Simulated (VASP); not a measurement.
Calculation: optB88-vdW, VASP's PBE PAW potentials (set 64) (plane waves; VASP 6.6.1).

Input for VASP

**POSCAR**
```
Ni3Al
1
    3.5202801057    -0.0000000000     0.0000000000
   -0.0000000000     3.5202801057    -0.0000000000
   -0.0000000000    -0.0000000000     3.5202801057
Al Ni
1 3
Direct
  0.0000000000   0.0000000000   0.0000000000
  0.0000000000   0.5000000000   0.5000000000
  0.5000000000   0.0000000000   0.5000000000
  0.5000000000   0.5000000000   0.0000000000
```

**INCAR**
```
SYSTEM = Ni3Al
PREC = Accurate
ENCUT = 520
EDIFF = 1E-6
NELM = 100
ALGO = Normal
LREAL = .FALSE.
LASPH = .TRUE.
ISMEAR = 1
SIGMA = 0.1
GGA = BO
PARAM1 = 0.1833333333
PARAM2 = 0.22
LUSE_VDW = .TRUE.
AGGAC = 0.0
LMAXMIX = 4
ISPIN = 2
MAGMOM = 0.0 0.5 0.5 0.5
LORBIT = 10
LWAVE = .FALSE.
LCHARG = .FALSE.
IBRION = 2
ISIF = 3
NSW = 60
EDIFFG = -0.02
```

KPOINTS:
```
Automatic mesh
0
Gamma
8 8 8
0 0 0
```

POTCAR, in this order: Al Ni (PBE.64 set). Program: vasp_std.

Output

### OSZICAR
```
       N       E                     dE             d eps       ncg     rms          rms(c)
DAV:   1     0.200436997904E+03    0.20044E+03   -0.14606E+04  2964   0.201E+03
DAV:   2    -0.572381707646E+01   -0.20616E+03   -0.19801E+03  2940   0.355E+02
DAV:   3    -0.152802881582E+02   -0.95565E+01   -0.89012E+01  3239   0.105E+02
DAV:   4    -0.154474811973E+02   -0.16719E+00   -0.16666E+00  3486   0.125E+01
DAV:   5    -0.154530808569E+02   -0.55997E-02   -0.55988E-02  3609   0.209E+00    0.185E+01
DAV:   6    -0.161225281274E+02   -0.66945E+00   -0.53040E+01  3317   0.122E+02    0.187E+01
DAV:   7    -0.120226283252E+02    0.40999E+01   -0.16269E+01  3281   0.671E+01    0.270E+00
DAV:   8    -0.119931360165E+02    0.29492E-01   -0.33798E-01  3130   0.488E+00    0.149E+00
DAV:   9    -0.119739246470E+02    0.19211E-01   -0.36986E-02  3831   0.282E+00    0.590E-01
DAV:  10    -0.119740706645E+02   -0.14602E-03   -0.23093E-03  3735   0.578E-01    0.247E-01
DAV:  11    -0.119743697576E+02   -0.29909E-03   -0.16020E-03  3641   0.646E-01    0.674E-02
DAV:  12    -0.119743840620E+02   -0.14304E-04   -0.18070E-04  3303   0.199E-01    0.367E-02
DAV:  13    -0.119743859200E+02   -0.18579E-05   -0.12461E-05  3676   0.497E-02    0.144E-02
DAV:  14    -0.119743864380E+02   -0.51803E-06   -0.26111E-06  2591   0.236E-02
   1 F= -.11974386E+02 E0= -.11973930E+02  d E =-.119744E+02  mag=     0.6563
       N       E                     dE             d eps       ncg     rms          rms(c)
DAV:   1    -0.150554410670E+02   -0.30811E+01   -0.30189E+01  2970   0.907E+01    0.163E+01
DAV:   2    -0.160805736708E+02   -0.10251E+01   -0.44252E+01  3363   0.105E+02    0.155E+01
DAV:   3    -0.120067329447E+02    0.40738E+01   -0.15546E+01  3303   0.663E+01    0.286E+00
DAV:   4    -0.119920193774E+02    0.14714E-01   -0.37068E-01  3015   0.590E+00    0.180E+00
DAV:   5    -0.119665721372E+02    0.25447E-01   -0.25188E-02  4273   0.194E+00    0.662E-01
DAV:   6    -0.119687237707E+02   -0.21516E-02   -0.39812E-03  3593   0.777E-01    0.630E-01
DAV:   7    -0.119698407543E+02   -0.11170E-02   -0.30343E-04  3621   0.228E-01    0.647E-01
DAV:   8    -0.119671799345E+02    0.26608E-02   -0.37515E-02  3480   0.363E+00    0.724E-01
DAV:   9    -0.119636455075E+02    0.35344E-02   -0.12124E-02  3524   0.232E+00    0.174E-01
DAV:  10    -0.119652893074E+02   -0.16438E-02   -0.19783E-03  3720   0.638E-01    0.394E-01
DAV:  11    -0.119638068559E+02    0.14825E-02   -0.15430E-03  3473   0.777E-01    0.101E-01
DAV:  12    -0.119638489470E+02   -0.42091E-04   -0.11962E-04  3318   0.132E-01    0.588E-02
DAV:  13    -0.119638303759E+02    0.18571E-04   -0.69786E-05  3542   0.142E-01    0.130E-02
DAV:  14    -0.119638396649E+02   -0.92890E-05   -0.12309E-05  3218   0.661E-02    0.864E-03
DAV:  15    -0.119638396843E+02   -0.19427E-07   -0.30810E-07  1525   0.807E-03
   2 F= -.11963840E+02 E0= -.11962820E+02  d E =0.105468E-01  mag=     0.0004
       N       E                     dE             d eps       ncg     rms          rms(c)
DAV:   1    -0.130569276552E+02   -0.10931E+01   -0.10072E+01  2975   0.494E+01    0.949E+00
DAV:   2    -0.135093270986E+02   -0.45240E+00   -0.15799E+01  3296   0.674E+01    0.103E+01
DAV:   3    -0.120072321626E+02    0.15021E+01   -0.52721E+00  3251   0.387E+01    0.120E+00
DAV:   4    -0.119965885371E+02    0.10644E-01   -0.97145E-02  3010   0.255E+00    0.770E-01
DAV:   5    -0.119897980693E+02    0.67905E-02   -0.80791E-03  3941   0.123E+00    0.159E-01
DAV:   6    -0.119897855471E+02    0.12522E-04   -0.83809E-04  3013   0.327E-01    0.520E-02
DAV:   7    -0.119897922909E+02   -0.67438E-05   -0.31479E-05  3740   0.475E-02    0.205E-02
DAV:   8    -0.119897908763E+02    0.14145E-05   -0.50484E-06  3086   0.255E-02    0.173E-02
DAV:   9    -0.119897899724E+02    0.90396E-06   -0.64981E-07  1565   0.153E-02
   3 F= -.11989790E+02 E0= -.11988942E+02  d E =-.154035E-01  mag=     0.0004
       N       E                     dE             d eps       ncg     rms          rms(c)
DAV:   1    -0.120249162255E+02   -0.35125E-01   -0.32193E-01  2980   0.910E+00    0.173E+00
DAV:   2    -0.120420675442E+02   -0.17151E-01   -0.52779E-01  3340   0.120E+01    0.187E+00
DAV:   3    -0.119908708302E+02    0.51197E-01   -0.18550E-01  3284   0.733E+00    0.222E-01
DAV:   4    -0.119903756720E+02    0.49516E-03   -0.37030E-03  3036   0.486E-01    0.705E-02
DAV:   5    -0.119903066564E+02    0.69016E-04   -0.20320E-04  3564   0.186E-01    0.258E-02
DAV:   6    -0.119903108956E+02   -0.42392E-05   -0.26669E-05  3825   0.550E-02    0.235E-02
DAV:   7    -0.119903149463E+02   -0.40507E-05   -0.26320E-06  2391   0.221E-02    0.294E-02
DAV:   8    -0.119903061290E+02    0.88172E-05   -0.12165E-05  3070   0.675E-02    0.827E-03
DAV:   9    -0.119903073734E+02   -0.12444E-05   -0.12102E-06  1619   0.152E-02    0.401E-03
DAV:  10    -0.119903083526E+02   -0.97919E-06   -0.43504E-07  1500   0.905E-03
   4 F= -.11990308E+02 E0= -.11989434E+02  d E =-.159219E-01  mag=    -0.0001
       N       E                     dE             d eps       ncg     rms          rms(c)
DAV:   1    -0.119930003476E+02   -0.26930E-02   -0.24685E-02  2985   0.250E+00    0.470E-01
DAV:   2    -0.119940983793E+02   -0.10980E-02   -0.38158E-02  3324   0.326E+00    0.504E-01
DAV:   3    -0.119904457378E+02    0.36526E-02   -0.13290E-02  3290   0.197E+00    0.639E-02
DAV:   4    -0.119904003957E+02    0.45342E-04   -0.21642E-04  3026   0.130E-01    0.149E-02
DAV:   5    -0.119903979962E+02    0.23995E-05   -0.76172E-06  3532   0.316E-02    0.637E-03
DAV:   6    -0.119903976880E+02    0.30814E-06   -0.98841E-07  1669   0.120E-02
   5 F= -.11990398E+02 E0= -.11989530E+02  d E =-.160113E-01  mag=    -0.0026
```

**OUTCAR**
```
------------------------ aborting loop because EDIFF is reached ----------------------------------------
  FORCE on cell =-STRESS in cart. coord.  units (eV):
  Direction    XX          YY          ZZ          XY          YZ          ZX
  --------------------------------------------------------------------------------------
  Total        0.0156695      0.0156695      0.0156695      0.0000000      0.0000000      0.0000000
  in kB        0.5572869      0.5572869      0.5572869      0.0000000      0.0000000      0.0000000
  external PRESSURE =       0.5572869 kB  Pullay stress =       0.0000000 kB
  volume of cell :       45.05
      direct lattice vectors                 reciprocal lattice vectors
     3.558191139  0.000000000 -0.000000000     0.281041676 -0.000000000 -0.000000000
     0.000000000  3.558191139 -0.000000000     0.000000000  0.281041676  0.000000000
     0.000000000 -0.000000000  3.558191139     0.000000000  0.000000000  0.281041676
 POSITION                                       TOTAL-FORCE (eV/Angst)
 -----------------------------------------------------------------------------------
      0.00000      0.00000      0.00000        -0.000000      0.000000      0.000000
      0.00000      1.77910      1.77910         0.000000     -0.000000      0.000000
      1.77910     -0.00000      1.77910         0.000000     -0.000000      0.000000
      1.77910      1.77910     -0.00000        -0.000000      0.000000      0.000000
 -----------------------------------------------------------------------------------
    total drift:                                0.000000      0.000000      0.000000
  FREE ENERGIE OF THE ION-ELECTRON SYSTEM (eV)
  ---------------------------------------------------
  free  energy   TOTEN  =       -11.9903976880 eV

  energy  without entropy=      -11.9877938980  energy(sigma->0) =      -11.98952976

 total charge

# of ion       s       p       d       tot
------------------------------------------
    1        0.406   0.390   0.000   0.796
    2        0.497   0.509   8.421   9.427
    3        0.497   0.509   8.421   9.427
    4        0.497   0.509   8.421   9.427
--------------------------------------------------
tot          1.897   1.918  25.263  29.078

 magnetization (x)

# of ion       s       p       d       tot
------------------------------------------
    1       -0.000   0.000   0.000   0.000
    2        0.000   0.000  -0.001  -0.001
    3        0.000   0.000  -0.001  -0.001
    4        0.000   0.000  -0.001  -0.001
--------------------------------------------------
tot          0.000   0.000  -0.003  -0.003

 reached required accuracy - stopping structural energy minimisation
```
(Selected blocks of OUTCAR.)

### CONTCAR
```
Ni3Al
   1.00000000000000
     3.5581911386849856    0.0000000000000000   -0.0000000000000000
     0.0000000000000000    3.5581911386849856   -0.0000000000000000
     0.0000000000000000   -0.0000000000000000    3.5581911386849856
  Al              Ni
     1     3
Direct
     0.0000000000000000    0.0000000000000000    0.0000000000000000
     0.0000000000000000    0.5000000000000000    0.5000000000000000
     0.5000000000000000    0.0000000000000000    0.5000000000000000
     0.5000000000000000    0.5000000000000000    0.0000000000000000
```

OUTCAR:
```
 val. band max:        9.3466518341   @ k =   0.3750   0.3750   0.3750

 cond. band min:       9.3780457927   @ k =   0.5000   0.5000   0.5000


 Fermi energy:         9.3541117305

 spin component 1

 k-point     1 :       0.0000    0.0000    0.0000
  band No.  band energies     occupation
      1      -0.5098      1.00000
      2       5.1635      1.00000
      3       5.8733      1.00000
      4       5.8733      1.00000
      5       6.2623      1.00000
      6       6.2623      1.00000
      7       6.2623      1.00000
      8       8.1255      1.00000
      9       8.1255      1.00000
     10       8.1255      1.00000
     11       8.8972      1.00000
     12       8.8972      1.00000
     13       9.2791      0.97624
     14       9.5341     -0.01445
     15       9.5341     -0.01445
     16       9.5341     -0.01445
     17      10.3154     -0.00000
     18      10.3154     -0.00000
     19      10.3154     -0.00000
     20      16.0622      0.00000
     21      16.0622      0.00000

 k-point     2 :       0.1250    0.0000    0.0000
  band No.  band energies     occupation
      1      -0.3191      1.00000
      2       5.2142      1.00000
      3       5.7539      1.00000
      4       5.9931      1.00000
      5       6.2898      1.00000
      6       6.2898      1.00000
      7       6.3079      1.00000
      8       8.0233      1.00000
      9       8.0233      1.00000
     10       8.0759      1.00000
     11       8.7854      1.00000
     12       8.8984      1.00000
     13       9.1436      1.00560
     14       9.1436      1.00560
     15       9.2096      1.03003
     16       9.5342     -0.01439
     17       9.6202     -0.00055
     18      10.9515     -0.00000
     19      10.9515     -0.00000
     20      16.0557      0.00000
     21      16.4253      0.00000

 k-point     3 :       0.2500    0.0000    0.0000
  band No.  band energies     occupation
      1       0.2427      1.00000
...
```

Energy and stress use the plane-wave basis of the starting cell.

The compound is Ni3Al in the L1_2 structure. This run relaxes it. Symmetry was kept, so distortions that lower it aren't found. The moment falls from 0.6563 μB per cell at the first ionic step to about zero at the second and doesn't return, so the final cell, energy and bands are those of a non-magnetic state. Ni3Al is a weak ferromagnet, and a magnetic state may lie lower at the final cell; a fresh run there with starting moments would test this.
